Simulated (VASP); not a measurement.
These are PBE GGA with D3 dispersion (zero damping), VASP's PBE PAW potentials (set 64) (plane waves; VASP 6.6.1) values and carry that method's errors.

The input files of a VASP run:

KPOINTS:
```
K-points
0
G
14 14 14
0 0 0
```

**INCAR**
```
! general
SYSTEM  = NbN
PREC    = Accurate
ENCUT   = 520   ! plane-wave cut-off (eV)
LREAL   = .FALSE.   ! projection in real space or not
LASPH   = .TRUE.   ! aspherical one-centre terms

! electronic loop
EDIFF   = 1E-7   ! SCF stop (eV)
NELM    = 100   ! most electronic steps
ALGO    = Normal   ! blocked Davidson
LMAXMIX = 4

! smearing
ISMEAR  = 1
SIGMA   = 0.1   ! width (eV)

! functional
GGA     = PE   ! PBE
IVDW    = 11   ! D3, zero damping

! ions
ISIF    = 2   ! forces and stress, cell fixed

! output
LWAVE   = .FALSE.
LCHARG  = .FALSE.
```

POSCAR:
```
NbN
1
    0.0000000000     2.2154784177     2.2154784177
    2.2154784177     0.0000000000     2.2154784177
    2.2154784177     2.2154784177     0.0000000000
Nb N
1 1
Direct
  0.0000000000   0.0000000000   0.0000000000
  0.5000000000   0.5000000000   0.5000000000
```

POTCAR, in this order: Nb_sv N (PBE.64 set). Program: vasp_std.

Output of the run:

OSZICAR:
```
       N       E                     dE             d eps       ncg     rms          rms(c)
DAV:   1     0.168597335309E+03    0.16860E+03   -0.10486E+04  2720   0.145E+03
DAV:   2    -0.130993888312E+02   -0.18170E+03   -0.17512E+03  3134   0.496E+02
DAV:   3    -0.233539493068E+02   -0.10255E+02   -0.98253E+01  3781   0.996E+01
DAV:   4    -0.239754780369E+02   -0.62153E+00   -0.61871E+00  4052   0.247E+01
DAV:   5    -0.240006796786E+02   -0.25202E-01   -0.25188E-01  4006   0.370E+00    0.125E+01
DAV:   6    -0.207075693655E+02    0.32931E+01   -0.16026E+01  4298   0.383E+01    0.459E+00
DAV:   7    -0.205484647135E+02    0.15910E+00   -0.90038E-01  3941   0.105E+01    0.265E+00
DAV:   8    -0.205353664736E+02    0.13098E-01   -0.19451E-01  3766   0.478E+00    0.821E-01
DAV:   9    -0.205317205214E+02    0.36460E-02   -0.36753E-02  3684   0.200E+00    0.471E-01
DAV:  10    -0.205318081625E+02   -0.87641E-04   -0.25624E-03  4023   0.635E-01    0.164E-01
DAV:  11    -0.205316927930E+02    0.11537E-03   -0.77242E-04  3627   0.285E-01    0.386E-02
DAV:  12    -0.205316913435E+02    0.14495E-05   -0.42869E-05  3546   0.777E-02    0.776E-03
DAV:  13    -0.205316916223E+02   -0.27883E-06   -0.32877E-06  4430   0.255E-02    0.776E-03
DAV:  14    -0.205316919553E+02   -0.33303E-06   -0.30361E-07  2721   0.692E-03    0.104E-03
DAV:  15    -0.205316919935E+02   -0.38229E-07   -0.56817E-08  1777   0.410E-03
   1 F= -.21229376E+02 E0= -.21229155E+02  d E =-.663322E-03
```

OUTCAR:
```
------------------------ aborting loop because EDIFF is reached ----------------------------------------
 Edisp (eV)   -0.69768
  FORCE on cell =-STRESS in cart. coord.  units (eV):
  Direction    XX          YY          ZZ          XY          YZ          ZX
  --------------------------------------------------------------------------------------
  Total      -1.20809    -1.20809    -1.20809    -0.00000     0.00000     0.00000
  in kB     -88.99741   -88.99741   -88.99741    -0.00000     0.00000     0.00000
  external pressure =      -89.00 kB  Pullay stress =        0.00 kB
  volume of cell :       21.75
      direct lattice vectors                 reciprocal lattice vectors
     0.000000000  2.215478418  2.215478418    -0.225684889  0.225684889  0.225684889
     2.215478418  0.000000000  2.215478418     0.225684889 -0.225684889  0.225684889
     2.215478418  2.215478418  0.000000000     0.225684889  0.225684889 -0.225684889
  FREE ENERGIE OF THE ION-ELECTRON SYSTEM (eV)
  ---------------------------------------------------
  free  energy   TOTEN  =       -21.2293759077 eV

  energy  without entropy=      -21.2287125861  energy(sigma->0) =      -21.22915480
```
(Selected blocks of OUTCAR.)

**OUTCAR**
```
 val. band max:       13.5487099499   @ k =  -0.2857   0.3571   0.1429

 cond. band min:      13.6000260467   @ k =   0.2143   0.1429   0.0000


 Fermi energy:        13.5511261062

 k-point     1 :       0.0000    0.0000    0.0000
  band No.  band energies     occupation
      1     -42.8385      2.00000
      2     -18.5146      2.00000
      3     -18.5146      2.00000
      4     -18.5146      2.00000
      5      -3.8675      2.00000
      6      10.3263      2.00000
      7      10.3263      2.00000
      8      10.3263      2.00000
      9      11.6454      2.00000
     10      11.6454      2.00000
     11      11.6454      2.00000
     12      13.4462      2.05896
     13      13.4462      2.05896

 k-point     2 :       0.0714    0.0000    0.0000
  band No.  band energies     occupation
      1     -42.8326      2.00000
      2     -18.5662      2.00000
      3     -18.5190      2.00000
      4     -18.5190      2.00000
      5      -3.7618      2.00000
      6       9.7422      2.00000
      7       9.8818      2.00000
      8       9.8818      2.00000
      9      11.8270      2.00000
     10      11.8270      2.00000
     11      11.9498      2.00000
     12      13.9478     -0.00000
     13      13.9478     -0.00000

 k-point     3 :       0.1429    0.0000    0.0000
  band No.  band energies     occupation
      1     -42.8160      2.00000
      2     -18.7080      2.00000
      3     -18.5311      2.00000
      4     -18.5311      2.00000
      5      -3.4613      2.00000
      6       8.6488      2.00000
      7       9.0639      2.00000
      8       9.0639      2.00000
      9      12.2224      2.00000
     10      12.2224      2.00000
     11      12.3776      2.00000
     12      15.0663     -0.00000
     13      15.0663     -0.00000

 k-point     4 :       0.2143    0.0000    0.0000
  band No.  band energies     occupation
      1     -42.7919      2.00000
      2     -18.9071      2.00000
      3     -18.5484      2.00000
...
```

The compound is NbN in the rock salt structure, the cubic δ form, which competes with hexagonal ones. This cell is one point of a volume scan, at 1.03 of the reference volume. VASP warned that the highest band is occupied, so more bands are needed.
